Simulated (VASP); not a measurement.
# A slab model of 1T-GeClI monolayer, part 2 of 2

Aim: model 1T-GeClI monolayer by a slab and find how far its highest filled level lies below the vacuum.

VASP 6.6.1; PBE; plane waves and PAW (I, Ge, Cl).

So far. Step 3 (Vacuum level and density of states): The vacuum level lies 6.89 eV above the highest filled level at the upper face; the two faces differ by 0.66 eV, the step that the slab's dipole of 0.054 e·Å makes. Step 4 (The slab in a field, field -0.1): Energy at zero smearing: -9.49522 eV.

## (5) The slab in a field, field 0.1

Input file INCAR:

```
SYSTEM = GeICl
PREC = Normal
ENCUT = 300
EDIFF = 1E-06
NELM = 120
ISMEAR = -1
SIGMA = 0.05
LREAL = .FALSE.
ALGO = Fast
GGA = PE
NBANDS = 15
LORBIT = 11
LWAVE = .FALSE.
LCHARG = .FALSE.
KPAR = 2
IDIPOL = 3
LDIPOL = .TRUE.
DIPOL = 0.5 0.5 0.504
EFIELD = 0.1
LVHAR = .TRUE.
```

Input file POSCAR:

```
GeICl
1.0
    4.1332432527      0.0000000000      0.0000000000
   -2.0666216263      3.5794936568      0.0000000000
    0.0000000000      0.0000000000     20.3008001343
I Ge Cl
1 1 1
Direct
    0.6666666667      0.3333333333      0.4219387722
    0.0000000000      0.0000000000      0.5125364027
    0.3333333333      0.6666666667      0.5781338294
```

Input file KPOINTS:

```
Automatic mesh
0
Gamma
12 12 1
0 0 0
```

Potentials, in the order of the species: I, Ge and Cl (PBE family, release 64).

On the command line:

```console
mpirun -np 2 vasp_std
```

Wall time 19 s (2 MPI ranks of AMD EPYC 7R43, shared host); peak memory 0.31 GiB; 36 s of CPU time.

This step gave:

```yaml
free_energy_toten: -9.506 eV
fermi_energy: -2.838 eV
dipole_moment: 0, 0, 0.09268 e·Å
gap_on_the_k_mesh: 2.564 eV
least_direct_gap_on_the_k_mesh: 2.865 eV
```

Zero at the Fermi level. Table of planar average of the electrostatic potential by height:

```
height (Å)  planar average of the electrostatic potential (eV)
       0.0                                                5.37
       0.5                                                5.76
       1.0                                                5.71
       1.5                                                5.66
       2.0                                                5.61
       2.5                                                5.56
       3.0                                                5.51
       3.5                                                5.46
       4.0                                                5.41
       4.5                                                5.36
       5.0                                                5.31
       5.5                                                5.26
       6.0                                                5.19
       6.5                                                5.05
       7.0                                                4.61
       7.5                                                2.86
       8.0                                               -5.24
       8.5                                               -12.1
       9.0                                               -8.66
       9.5                                               -1.46
      10.0                                               -3.37
      10.5                                               -3.40
      11.0                                               -3.55
      11.5                                               -6.20
      12.0                                               -4.47
      12.5                                                3.14
      13.0                                                5.17
      13.5                                                5.51
      14.0                                                5.54
      14.5                                                5.50
      15.0                                                5.46
      15.5                                                5.41
      16.0                                                5.36
      16.5                                                5.31
      17.0                                                5.26
      17.5                                                5.21
      18.0                                                5.16
      18.5                                                5.11
      19.0                                                5.06
      19.5                                                5.01
      20.0                                                5.02
```

Force by atom:

```
atom  x (eV/Å)  y (eV/Å)  z (eV/Å)    size
  I1    0.0000    0.0000    0.0202  0.0202
 Ge2    0.0000    0.0000   -0.0561  0.0561
 Cl3    0.0000    0.0000    0.0359  0.0359
```

Energy at zero smearing: -9.50595 eV.

## (6) Derived quantities

This step: slab, PBE; plane waves and PAW (VASP 6.6.1).

Derived from the runs above.

This step gave:

- polarisability per area of the slab or monolayer: 0.3849 Å
- ionisation potential at the upper face: 6.894 eV

VASP counts both for electrons: a positive EFIELD is a field along -c, and a positive dipole, in electrons times A, points along -c. Field, by row:

```
EFIELD (eV/Å)  dipole along z (e Å)  energy change (eV)
         -0.1               0.01359            0.003376
            0               0.05355                   0
          0.1               0.09268            -0.00735
```

The polarisability is the slope of the dipole against the field, as a volume for each unit of area.

## (7) Slab, other settings: ISYM = -1

This step: PBE; plane waves and PAW (I, Ge, Cl) (VASP 6.6.1).

The run is repeated with some settings moved, to see what they change.

Changes to INCAR since step 5:

```diff
@@ -3,3 +3,3 @@
 ENCUT = 300
-EDIFF = 1E-06
+EDIFF = 1E-05
 NELM = 120
@@ -18,3 +18,4 @@
 DIPOL = 0.5 0.5 0.504
-EFIELD = 0.1
 LVHAR = .TRUE.
+LVACPOTAV = .TRUE.
+ISYM = -1
```

POSCAR is that of step 5.

KPOINTS is that of step 5.

On the command line:

```console
mpirun -np 2 vasp_std
```

It took 1.7 min on 2 MPI ranks; peak memory 0.77 GiB; 3.3 min of CPU time.

ISYM = -1 switches symmetry off, which costs time and should not change a single point.

Numbers from this step:

```
electronic cycles              : 17
free energy (TOTEN)            : -9.499 eV
Fermi energy                   : -2.910 eV
dipole moment                  : 0, 0, 0.05300 e·Å
vacuum levels                  : 2.864, 2.208 eV
gap on the k-mesh              : 2.565 eV
least direct gap on the k-mesh : 2.876 eV
```

Settings moved on purpose: ISYM = -1.

Against the run that it repeats, EDIFF and NBANDS also differ.

The two runs compared:

```
                    quantity  this run  the run it repeats  difference
energy at zero smearing (eV)   -9.4986             -9.4986     -9.4e-6
    free energy (TOTEN) (eV)   -9.4986             -9.4986     -9.4e-6
           Fermi energy (eV)   -2.9101             -2.9108      7.0e-4
           electronic cycles        17                  19          -2
```

The energy stays within 0.1 meV an atom.

## (8) What came out

* ionisation potential of the clean slab: 6.89 eV
* polarisability per area of the slab or monolayer: 0.385 Å

In words: The ionisation potential is 6.89 eV at the upper face and 6.24 eV at the lower. The atom that ends on top (Cl) moved outwards by 0.44 Å, counted from the mean of all atoms. Semilocal band edges put the ionisation potential too low and the gap too small. Spin-orbit coupling is left out, which matters for the heavy elements here. The slab has a gap, so the level below the vacuum is counted from the highest filled level.

[Lines on the potential files, build, host, timing and source positions are cut from VASP's logs without a mark.]

[Logs are printed without paths, hosts, clocks, repeated set-up lines and the standing remarks that a program may print on its own settings, such as how far it seeks lower states.]

[Hosts, paths, dates, database ids (printed as entryN), source tags and the programs' standing remarks are cut or masked in the printed files.]

[Runs that stopped without an error message from VASP are left out.]

[In band tables of VASP the shares of atoms and orbitals are scaled to a sum of 1 inside the atoms' spheres.]
